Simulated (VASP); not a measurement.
These are PBEsol GGA, VASP's PBE PAW potentials (set 64) (plane waves; VASP) values and carry that method's errors.

VASP ran on this input.

INCAR:
```
# general
SYSTEM  = Cu3Au
PREC    = Accurate
ENCUT   = 530
LREAL   = .FALSE.
LASPH   = .TRUE.

# electronic loop
EDIFF   = 1E-7
NELM    = 100
ALGO    = Normal
LMAXMIX = 6

# smearing
ISMEAR  = 1
SIGMA   = 0.1

# functional
GGA     = PS

# ions
IBRION  = 6
NSW     = 1
ISIF    = 3
POTIM   = 0.015
NFREE   = 2

# output
LWAVE   = .FALSE.
LCHARG  = .FALSE.
```

File KPOINTS:
```
kpoints
0
G
  8 8 8
0 0 0
```

### POSCAR
```
Cu3Au
1.0
  3.7137839011   0.0000000000   0.0000000000
  0.0000000000   3.7137839011   0.0000000000
  0.0000000000   0.0000000000   3.7137839011
Cu Au
3 1
Cart
  0.0000000000   1.8568919505   1.8568919505
  1.8568919505   0.0000000000   1.8568919505
  1.8568919505   1.8568919505   0.0000000000
  0.0000000000   0.0000000000   0.0000000000
```

POTCAR, in this order: Cu Au (PBE.64 set). Program: vasp_std.

The run wrote:

### OUTCAR
```


   1 f  =    6.703128 THz    42.116997 2PiTHz  223.592292 cm-1    27.721899 meV

   2 f  =    6.703128 THz    42.116997 2PiTHz  223.592292 cm-1    27.721899 meV

   3 f  =    6.703128 THz    42.116997 2PiTHz  223.592292 cm-1    27.721899 meV

   4 f  =    5.261735 THz    33.060457 2PiTHz  175.512592 cm-1    21.760778 meV

   5 f  =    5.261735 THz    33.060457 2PiTHz  175.512592 cm-1    21.760778 meV

   6 f  =    5.261735 THz    33.060457 2PiTHz  175.512592 cm-1    21.760778 meV

   7 f  =    3.741998 THz    23.511669 2PiTHz  124.819630 cm-1    15.475655 meV

   8 f  =    3.741998 THz    23.511669 2PiTHz  124.819630 cm-1    15.475655 meV

   9 f  =    3.741998 THz    23.511669 2PiTHz  124.819630 cm-1    15.475655 meV

  10 f/i=    0.004971 THz     0.031232 2PiTHz    0.165803 cm-1     0.020557 meV

  11 f/i=    0.004971 THz     0.031232 2PiTHz    0.165803 cm-1     0.020557 meV

  12 f/i=    0.004971 THz     0.031232 2PiTHz    0.165803 cm-1     0.020557 meV

 ELASTIC MODULI CONTR FROM IONIC RELAXATION (kBar)
 Direction    XX          YY          ZZ          XY          YZ          ZX
 --------------------------------------------------------------------------------
 XX           0.0000      0.0000      0.0000      0.0000      0.0000      0.0000
 YY           0.0000      0.0000      0.0000      0.0000      0.0000      0.0000
 ZZ           0.0000      0.0000      0.0000      0.0000      0.0000      0.0000
 XY           0.0000      0.0000      0.0000      0.0000      0.0000      0.0000
 YZ           0.0000      0.0000      0.0000      0.0000      0.0000      0.0000
 ZX           0.0000      0.0000      0.0000      0.0000      0.0000      0.0000
 --------------------------------------------------------------------------------

 TOTAL ELASTIC MODULI (kBar)
 Direction    XX          YY          ZZ          XY          YZ          ZX
 --------------------------------------------------------------------------------
 XX        1921.1256   1593.5676   1593.5676     -0.0000      0.0000      0.0000
 YY        1593.5676   1921.1256   1593.5676     -0.0000      0.0000      0.0000
 ZZ        1593.5676   1593.5676   1921.1256      0.0000      0.0000     -0.0000
 XY          -0.0000     -0.0000      0.0000    543.6645      0.0000      0.0000
 YZ           0.0000      0.0000      0.0000      0.0000    543.6645      0.0000
 ZX           0.0000      0.0000     -0.0000      0.0000      0.0000    543.6645
 --------------------------------------------------------------------------------
```
(Selected blocks of OUTCAR.)

Finite-difference elastic constants of metals are sensitive to mesh and smearing; shear constants can be off by tens of GPa.

The compound is Cu3Au in the L1_2 structure. It was relaxed first.
